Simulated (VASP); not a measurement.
# InBi (R-3m) in VASP: single point with r2SCAN

Aim: the single point of InBi with r2SCAN.

Program: VASP 6.6.1. These are calculated values, not measurements. Logs are shortened: lines on timing, memory, paths and dates and some standing lists are left out, and cuts for length are marked.

## (1) The cell of the first run

It takes space group R-3m (No. 166, trigonal). The conventional cell has a = 3.756 Å, b = 3.756 Å, c = 13.724 Å, α = 90.00°, β = 90.00°, γ = 120.00°. Bi (site symmetry -3m) has 6 In at 3.15 Å and 6 Bi at 3.76 Å within 4.1 Å. In (site symmetry -3m) has 6 Bi at 3.15 Å and 6 In at 3.76 Å within 4.1 Å.

## (2) Single point, r2SCAN

Input file POSCAR:

```
InBi
1.0
    1.8777520000      3.2523540000      0.0000000000
   -1.8777520000      3.2523540000      0.0000000000
    0.0000000000     -2.1682360000      4.5746560000
Bi In
1 1
Direct
    0.0000000000      0.0000000000      0.0000000000
    0.5000000000      0.5000000000      0.5000000000
```

Input file INCAR.step1:

```
SYSTEM = InBi
ALGO = Normal
EDIFF = 1E-4
ENCUT = 520
GGA = PE
ISMEAR = -5
LASPH = .TRUE.
LCHARG = .FALSE.
LREAL = .FALSE.
LWAVE = .TRUE.
NBANDS = 21
NELM = 80
PREC = Accurate
SIGMA = 0.1
```

Input file INCAR.step2:

```
SYSTEM = InBi
ALGO = Normal
EDIFF = 1E-7
ENCUT = 520
ISIF = 2
ISMEAR = -5
ISTART = 1
LASPH = .TRUE.
LCHARG = .FALSE.
LMIXTAU = .TRUE.
LREAL = .FALSE.
LWAVE = .FALSE.
METAGGA = R2SCAN
NBANDS = 21
NELM = 80
PREC = Accurate
SIGMA = 0.1
```

Input file KPOINTS:

```
k-points
0
G
  8 8 8
  0 0 0
```

Potentials or basis: VASP PAW PBE potentials, release 64 (Bi_d, In_d).

Run with:

```bash
$ cat potpaw_PBE.64/Bi_d/POTCAR potpaw_PBE.64/In_d/POTCAR > POTCAR
$ cp INCAR.step1 INCAR
$ mpirun -np 1 vasp_std > vasp.out
$ cp INCAR.step2 INCAR
$ mpirun -np 1 vasp_std > vasp.out
```

OUTCAR:

```text
SYSTEM = InBi
   EDIFF = 1E-7
   ENCUT = 520
   ISIF = 2
   ISMEAR = -5
   ISTART = 1
   LASPH = .TRUE.
   LREAL = .FALSE.
   METAGGA = R2SCAN
   NELM = 80
   PREC = Accurate

 ion  position               nearest neighbor table
   1  0.000  0.000  0.000-   2 3.15   2 3.15   2 3.15   2 3.15   2 3.15   2 3.15
   2  0.500  0.500  0.500-   1 3.15   1 3.15   1 3.15   1 3.15   1 3.15   1 3.15

  LATTYP: Found a trigonal (rhomboedric) cell.
 ALAT       =     5.0624837708
 COS(alpha) =     0.7248438817

  Lattice vectors:

 A1 = (   1.8777520000,   1.0841180000,   4.5746560000)
 A2 = (  -1.8777520000,   1.0841180000,   4.5746560000)
 A3 = (   0.0000000000,  -2.1682360000,   4.5746560000)

Analysis of symmetry for initial positions (statically):
=====================================================================
 Subroutine PRICEL returns:
 Original cell was already a primitive cell.

 Routine SETGRP: Setting up the symmetry group for a
 trigonal (rhombohedral) supercell.

 Subroutine GETGRP returns: Found 12 space group operations
 (whereof 12 operations were pure point group operations)
 out of a pool of 12 trial point group operations.

The static configuration has the point symmetry D_3d.

Analysis of symmetry for dynamics (positions and initial velocities):
=====================================================================
 Subroutine PRICEL returns:
 Original cell was already a primitive cell.

 Routine SETGRP: Setting up the symmetry group for a
 trigonal (rhombohedral) supercell.

 Subroutine GETGRP returns: Found 12 space group operations
 (whereof 12 operations were pure point group operations)
 out of a pool of 12 trial point group operations.

The dynamic configuration has the point symmetry D_3d.

 Subroutine INISYM returns: Found 12 space group operations
 (whereof 12 operations are pure point group operations),
 and found     1 'primitive' translations

----------------------------------------------------------------------------------------

                                     Primitive cell

  volume of cell :      55.8759

  direct lattice vectors                    reciprocal lattice vectors
     1.877752000  3.252354000  0.000000000     0.266275845  0.153734803  0.072865224
    -1.877752000  3.252354000  0.000000000    -0.266275845  0.153734803  0.072865224
     0.000000000 -2.168236000  4.574656000     0.000000000  0.000000000  0.218595671

  length of vectors
     3.755497186  3.755497186  5.062482086     0.315985056  0.315985056  0.218595671

[... 75 lines left out ...]
   ICHARG =      0    charge: 1-file 2-atom 10-const
   ISPIN  =      1    spin polarized calculation?
   LNONCOLLINEAR =      F non collinear calculations
   LSORBIT =      F    spin-orbit coupling
   LASPH  =      T    aspherical Exc in radial PAW
   ENCUT  =  520.0 eV  38.22 Ry    6.18 a.u.   6.98  6.98  9.41*2*pi/ulx,y,z
   NELM   =     80;   NELMIN=  2; NELMDL=  0     # of ELM steps
   EDIFF  = 0.1E-06   stopping-criterion for ELM
   LREAL  =      F    real-space projection
   EDIFFG = 0.1E-05   stopping-criterion for IOM
   NSW    =      0    number of steps for IOM
   IBRION =     -1    ionic relax: 0-MD 1-quasi-New 2-CG
   NFREE  =      0    steps in history (QN), initial steepest desc. (CG)
   ISIF   =      2    stress and relaxation
   ISYM   =      2    0-nonsym 1-usesym 2-fastsym
   POTIM  = 0.5000    time-step for ionic-motion
   TEBEG  =    0.0;   TEEND  =   0.0 temperature during run
   PSTRESS=    0.0 pullay stress
   NELECT =      28.0000    total number of electrons
   NUPDOWN=      -1.0000    fix difference up-down
   EMIN   =  10.00;   EMAX   =-10.00  energy-range for DOS
   EFERMI =   0.00;   METHOD = LEGACY
   ISMEAR =    -5;   SIGMA  =   0.10  broadening in eV -4-tet -1-fermi 0-gaus
   EFERMI_NEDOS =   21; number of points for ismear=-14 and -15
   IALGO  =     38    algorithm
   IMIX   =      4    mixing-type and parameters
     AMIX     =   0.40;   BMIX     =  1.00
     AMIX_MAG =   1.60;   BMIX_MAG =  1.00
  volume/ion in A,a.u.               =      27.94       188.53
  Fermi-wavevector in a.u.,A,eV,Ry     =   1.300327  2.457262 23.005426  1.690851
  Thomas-Fermi vector in A             =   2.431533
   LORBIT       =      0    0 simple, 1 ext, 2 COOP (PROOUT), +10 PAW based schemes
   METAGGA = R2SCAN    functional components
   LHFCALC =     F    Hartree Fock is set to
   AEXX    =    0.0000 exact exchange contribution
   IVDW    =     0    specifies the selected vdW correction
   LEPSILON=     F    determine dielectric tensor
   LRPA    =     F    only Hartree local field effects (RPA)
 non-spin polarized calculation
 Fermi weights with tetrahedron method with Bloechl corrections
  energy-cutoff  :      520.00
  volume of cell :       55.88
 maximum number of plane-waves:      1521
   NGX = 13   NGY = 13   NGZ = 19

 number of electron      28.0000003 magnetization

 Free energy of the ion-electron system (eV)
  ---------------------------------------------------
  ext. energy  EPLUGINS =         0.00000000
  ---------------------------------------------------
  free energy    TOTEN  =       -80.68762565 eV

  energy without entropy =      -80.68762565  energy(sigma->0) =      -80.68762565

 E-fermi :   7.9992     XC(G=0): -11.1180

 val. band max:        8.4960095718   @ k =   0.5000   0.0000   0.1250
 cond. band min:       7.8686258948   @ k =  -0.3750   0.1250   0.0000
 fundamental gap:     -0.6273836770
 Fermi energy:         7.9992401510

 k-point     1 :       0.0000    0.0000    0.0000
  band No.  band energies     occupation
      1     -15.6418      2.00000
      2     -15.6383      2.00000
      3     -15.6383      2.00000
      4     -15.6029      2.00000
      5     -15.6029      2.00000
      6      -7.3140      2.00000
[... 565 lines left out ...]
     20      17.3506      0.00000
     21      18.6627      0.00000

 [... further k-points ...]
[... 5 lines left out ...]
  --------------------------------------------------------------------------------------
  -------------------------------------------------------------------------------------
  Total        1.7991593      1.7991506      1.4679999      0.0000000      0.0000000     -0.0000000
  in kB       51.5888358     51.5885862     42.0932171      0.0000000      0.0000000     -0.0000000
  external PRESSURE =      48.4235464 kB  Pullay stress =       0.0000000 kB

 VOLUME and BASIS-vectors are now :
 -----------------------------------------------------------------------------
  energy-cutoff  :      520.00
  volume of cell :       55.88
      direct lattice vectors                 reciprocal lattice vectors
     1.877752000  3.252354000  0.000000000     0.266275845  0.153734803  0.072865224
    -1.877752000  3.252354000  0.000000000    -0.266275845  0.153734803  0.072865224
     0.000000000 -2.168236000  4.574656000     0.000000000  0.000000000  0.218595671

 POSITION                                       TOTAL-FORCE (eV/Angst)
 -----------------------------------------------------------------------------------
      0.00000      0.00000      0.00000         0.000000      0.000000      0.000000
      0.00000      2.16824      2.28733         0.000000     -0.000000      0.000000
 -----------------------------------------------------------------------------------
    total drift:                               -0.000000      0.000000      0.000000

  FREE ENERGIE OF THE ION-ELECTRON SYSTEM (eV)
  ---------------------------------------------------
  free  energy   TOTEN  =       -80.6876256522 eV

  energy  without entropy=      -80.6876256522  energy(sigma->0) =      -80.68762565
```

Wall time 2.8 min (1 thread of Intel Xeon Platinum 8488C (Sapphire Rapids), shared host); peak memory 0.23 GiB.

What came out:

```
Free energy            : -80.6876 eV
Pressure               : 4.8 GPa
Band gap on the k mesh : zero (bands 14 and 15 overlap by 4.10 eV)
```

Caveat: the cell stands under pressure; the PAW data sets were made with another functional, which shifts forces and pressure a little; spin-orbit coupling is left out, which moves the levels of the heavy elements; tetrahedron occupations give inexact forces and stress in metals.
